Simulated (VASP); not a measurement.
Consider the following.

```
CELL_PARAMETERS angstrom
      4.05793     0.00000     0.00000
      0.00000     4.05793     0.00000
      0.00000     0.00000     4.05793
ATOMIC_POSITIONS crystal
  K  0.00000 0.00000 0.00000
  Zn 0.50000 0.50000 0.50000
  F  0.50000 0.00000 0.50000
  F  0.00000 0.50000 0.50000
  F  0.50000 0.50000 0.00000
```

Calculation: PBEsol GGA, VASP's PBE PAW potentials (set 64) (plane waves; VASP 6.6.1). Numerical set-up: 600 eV cut-off, 8×8×8 Γ-centred mesh, Gaussian smearing of 0.050 eV, potentials K_sv Zn F.

Each row applies one change to this cell, which was relaxed at other settings and keeps the small stress of the first row; at a fixed cut-off the stress holds a Pulay part, so it need not integrate to ΔE exactly. Stress is in GPa, positive when the cell is compressed; gaps are those on the k-mesh, and 0.00 means metallic.

```
change                      ΔE (meV/atom)    σxx    σyy    σzz  largest shear component, with its sign (GPa)  largest force (eV/Å)  gap (eV)
--------------------------  -------------  -----  -----  -----  --------------------------------------------  --------------------  --------
none                                  0.0   0.00   0.00   0.00                                          0.00                 0.000      3.62
shear strain γ_xy = +0.5 %            0.0   0.00   0.00   0.00                                         -0.16                 0.000      3.62
shear strain γ_xy = -0.5 %            0.0  -0.01  -0.01  -0.01                                          0.16                 0.000      3.62
shear strain γ_xy = +1.0 %            0.1  -0.08  -0.08  -0.09                                         -0.33                 0.000      3.62
shear strain γ_xy = -1.0 %            0.1  -0.01  -0.01  -0.01                                          0.33                 0.000      3.62
shear strain γ_xy = +1.5 %            0.3   0.01   0.01   0.00                                         -0.49                 0.000      3.62
shear strain γ_xy = -1.5 %            0.3   0.02   0.02   0.02                                          0.49                 0.000      3.62
shear strain γ_xy = +2.0 %            0.5   0.01   0.01   0.00                                         -0.66                 0.000      3.62
shear strain γ_xy = -2.0 %            0.5  -0.06  -0.06  -0.07                                          0.66                 0.000      3.62
shear strain γ_xy = +2.5 %            0.9  -0.05  -0.05  -0.06                                         -0.83                 0.000      3.62
shear strain γ_xy = -2.5 %            0.9  -0.07  -0.07  -0.08                                          0.83                 0.000      3.62
shear strain γ_xy = +3.0 %            1.2  -0.06  -0.06  -0.07                                         -0.99                 0.000      3.62
shear strain γ_xy = -3.0 %            1.2  -0.05  -0.05  -0.07                                          0.99                 0.000      3.62
```

Shears of opposite sign are equivalent by symmetry in this cubic cell and should give the same normal stresses, so the scatter in σxx, σyy and σzz (σxx is -0.08 GPa at +1.0 % but -0.01 GPa at -1.0 %) is numerical noise, not a response to the shear. Failed runs are left out.

The compound is KZnF3 in the cubic perovskite structure.
